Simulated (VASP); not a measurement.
Input:

```xyz
63
Lattice="11.5674 0.0000 0.0000 0.0000 11.5674 0.0000 0.0000 0.0000 11.5674" Properties=species:S:1:pos:R:3 pbc="T T T"
Ge     5.7837     0.0000     0.0000
Ge     7.2296     1.4459     1.4459
Ge     8.6755     2.8918     0.0000
Ge    10.1215     4.3378     1.4459
Ge     8.6755     0.0000     2.8918
Ge    10.1215     1.4459     4.3378
Ge     0.0000     0.0000     0.0000
Ge     1.4459     1.4459     1.4459
Ge     2.8918     2.8918     0.0000
Ge     4.3378     4.3378     1.4459
Ge     5.7837     5.7837     0.0000
Ge     7.2296     7.2296     1.4459
Ge     8.6755     8.6755     0.0000
Ge    10.1215    10.1215     1.4459
Ge     2.8918     0.0000     2.8918
Ge     4.3378     1.4459     4.3378
Ge     5.7980     2.8863     2.9404
Ge     8.6581     5.7526     2.9107
Ge    10.1215     7.2296     4.3378
Ge     5.7837     0.0000     5.7837
Ge     7.2296     1.4459     7.2296
Ge     8.6714     2.8939     5.8026
Ge    10.1215     4.3378     7.2296
Ge     8.6755     0.0000     8.6755
Ge    10.1215     1.4459    10.1215
Ge     0.0000     5.7837     0.0000
Ge     1.4459     7.2296     1.4459
Ge     2.8918     8.6755     0.0000
Ge     4.3378    10.1215     1.4459
Ge     0.0000     2.8918     2.8918
Ge     1.4459     4.3378     4.3378
Ge     2.8918     5.7837     2.8918
Ge     4.3378     7.2296     4.3378
Ge     5.7837     8.6755     2.8918
Ge     7.2296    10.1215     4.3378
Ge     0.0000     0.0000     5.7837
Ge     1.4459     1.4459     7.2296
Ge     2.8918     2.8918     5.7837
Ge     4.3378     4.3378     7.2296
Ge     7.2296     7.2296     7.2296
Ge     8.6755     8.6755     5.7837
Ge    10.1215    10.1215     7.2296
Ge     2.8918     0.0000     8.6755
Ge     4.3378     1.4459    10.1215
Ge     5.7837     2.8918     8.6755
Ge     7.2296     4.3378    10.1215
Ge     8.6755     5.7837     8.6755
Ge    10.1215     7.2296    10.1215
Ge     0.0000     8.6755     2.8918
Ge     1.4459    10.1215     4.3378
Ge     0.0000     5.7837     5.7837
Ge     1.4459     7.2296     7.2296
Ge     2.8918     8.6755     5.7837
Ge     4.3378    10.1215     7.2296
Ge     0.0000     2.8918     8.6755
Ge     1.4459     4.3378    10.1215
Ge     2.8918     5.7837     8.6755
Ge     4.3378     7.2296    10.1215
Ge     5.7837     8.6755     8.6755
Ge     7.2296    10.1215    10.1215
Ge     0.0000     8.6755     8.6755
Ge     1.4459    10.1215    10.1215
P      5.7453     5.7541     5.7699
```
Cell charge -2.

These are PBE GGA, VASP's PBE PAW potentials (set 64) (plane waves; VASP) values and carry that method's errors. Run with PREC = Normal, LREAL = Auto, ISYM = 0, NELECT = 255.0, EDIFF = 1E-5, 400 eV cut-off, 1×1×1 Γ-centred mesh, Gaussian smearing of 0.050 eV, potentials Ge P. Starting moments (MAGMOM): 63*0.0476. The cell's moment is fixed (NUPDOWN = 3). This is an imposed high-spin state: the low-spin state of 1 μB is possible too and may lie lower, with another relaxed geometry.

The cell is charged, with a uniform compensating background. The supercell is sampled at Γ alone, which is coarse: total energies, pressure and levels can be off, energies of defects by several tenths of an eV.

Problem. The ions are relaxed. Give the cell that the relaxation ends in.

Solution. 
```xyz
63
Lattice="11.5674 0.0000 0.0000 0.0000 11.5674 0.0000 0.0000 0.0000 11.5674" Properties=species:S:1:pos:R:3 pbc="T T T"
Ge     5.7536     0.0102     0.0110
Ge     7.2497     1.4459     1.4469
Ge     8.6845     2.8802    11.5592
Ge    10.1195     4.3156     1.4462
Ge     8.6842    11.5590     2.8830
Ge    10.1200     1.4450     4.3172
Ge     0.0061    11.5593    11.5635
Ge     1.4619     1.4340     1.4368
Ge     2.9087     2.8810     0.0079
Ge     4.3945     4.3260     1.4825
Ge     5.7902     5.7757     0.0086
Ge     7.2397     7.1715     1.4825
Ge     8.6837     8.6572     0.0078
Ge    10.1313    10.1049     1.4362
Ge     2.9099     0.0052     2.8838
Ge     4.3949     1.4785     4.3283
Ge     5.9295     2.9667     2.9679
Ge     8.6002     5.6368     2.9688
Ge    10.0877     7.1713     4.3283
Ge     5.7902     0.0058     5.7796
Ge     7.2400     1.4786     7.1750
Ge     8.6027     2.9639     5.6415
Ge    10.0882     4.3261     7.1752
Ge     8.6849     0.0047     8.6593
Ge    10.1325     1.4333    10.1071
Ge    11.5554     5.8118     0.0114
Ge     1.4774     7.2051     1.4690
Ge     2.8754     8.6904     0.0265
Ge     4.3603    10.0887     1.4686
Ge     0.0062     2.8810     2.8827
Ge     1.4499     4.3208     4.3233
Ge     2.9274     5.7661     2.9347
Ge     4.3634     7.2018     4.4265
Ge     5.7987     8.6389     2.9352
Ge     7.2441    10.1161     4.3241
Ge    11.5564     0.0096     5.8134
Ge     1.4784     1.4676     7.2065
Ge     2.9280     2.9318     5.7668
Ge     4.3637     4.4241     7.2021
Ge     7.1404     7.2004     7.2024
Ge     8.6331     8.6375     5.7673
Ge    10.0982    10.0887     7.2067
Ge     2.8746     0.0248     8.6933
Ge     4.3604     1.4683    10.0898
Ge     5.7993     2.9331     8.6391
Ge     7.2442     4.3213    10.1167
Ge     8.6331     5.7659     8.6392
Ge    10.0973     7.2058    10.0902
Ge    11.5608     8.6572     2.8824
Ge     1.4381    10.1277     4.3352
Ge    11.5607     5.7759     5.7794
Ge     1.4174     7.2366     7.2386
Ge     2.8670     8.6987     5.8227
Ge     4.3296    10.1493     7.2382
Ge    11.5616     2.8796     8.6593
Ge     1.4379     4.3335    10.1302
Ge     2.8670     5.8191     8.7006
Ge     4.3299     7.2354    10.1502
Ge     5.7450     8.6979     8.7002
Ge     7.2314    10.1273    10.1297
Ge    11.5402     8.6913     8.6926
Ge     1.4494    10.1168    10.1187
P      5.7264     5.8379     5.8393
```
Cell charge -2. The cell ends with 3.00 μB, on the first 30 sites 0.03 0.02 0.02 0.02 0.02 0.02 0.03 0.04 0.03 0.04 0.03 0.04 0.03 0.04 0.03 0.04 0.04 0.04 0.04 0.03 0.04 0.04 0.04 0.03 0.04 0.03 0.03 0.02 0.03 0.02 μB.

Problem. How much energy does the relaxation gain?

Solution. The energy (σ→0) changes by -4.4 meV/atom, in 17 ionic steps.

The cell is a supercell with a defect, built from Ge (diamond): P_Ge-vac_Ge, charge -2.
